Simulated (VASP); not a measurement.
Wanted: the native input for a VASP 6.6.1 run.

* Task: single point
* Functional: LDA
* Potentials or basis: VASP PAW LDA potentials, release 64 (Ru_pv, F)
* Cutoff: 520 eV
* k mesh: 7 × 7 × 7
* Occupations: gaussian, width 0.05 eV
* Spin: collinear spin, random start
* Starting moments: [-0.01, 0.0, 0.0] μB
* Hubbard terms: Ru d U = 6 eV
* Further INCAR settings: ALGO = Fast; EDIFF = 1e-06

The structure of RuF2 lies in POSCAR:

```
RuF2
1.0
    0.0000000000      2.4087449400      2.4087449400
    2.4087449400      0.0000000000      2.4087449400
    2.4087449400      2.4087449400      0.0000000000
Ru F
1 2
Direct
    0.0000000000      0.0000000000      0.0000000000
    0.2500000000      0.2500000000      0.2500000000
    0.7500000000      0.7500000000      0.7500000000
```

The cell comes from a database or a generator and needn't be the stable form of this composition.

One way to write it, as run:

INCAR

```
SYSTEM = RuF2
PREC = Accurate ; ENCUT = 520
EDIFF = 1E-6 ; ISMEAR = 0
SIGMA = 0.05 ; LREAL = .False.
LASPH = .True. ; NELM = 60
ALGO = Fast ; ISIF = 2
LWAVE = .False. ; LCHARG = .False.
ISPIN = 2 ; MAGMOM = -0.01 0 0
LORBIT = 11 ; LMAXMIX = 4
LDAU = .True. ; LDAUTYPE = 2
LDAUL = 2 -1 ; LDAUU = 6 0
LDAUJ = 0 0 ; LDAUPRINT = 1
```

KPOINTS

```
Automatic mesh
0
Gamma
  7 7 7
  0 0 0
```

Potentials or basis: VASP PAW LDA potentials, release 64 (Ru_pv, F).

The run is started by

```bash
$ cat potpaw_LDA.64/Ru_pv/POTCAR potpaw_LDA.64/F/POTCAR > POTCAR
$ mpirun -np 1 vasp_std > vasp.out
```

Results of the run:

The pressure is 45.6 GPa. The band gap on the k mesh is none (metal or under the smearing width). The net moment is 0.00 μB per cell. The valence electrons inside the program's atomic spheres are Ru 12.60; F 6.10.

Caveat: the pressure on the cell as given is tens of GPa.

Run time: 45 s on 1 thread of Intel(R) Xeon(R) Platinum 8259CL CPU @ 2.50GHz (Skylake/Cascade Lake), on a shared host, peak memory 0.15 GiB.
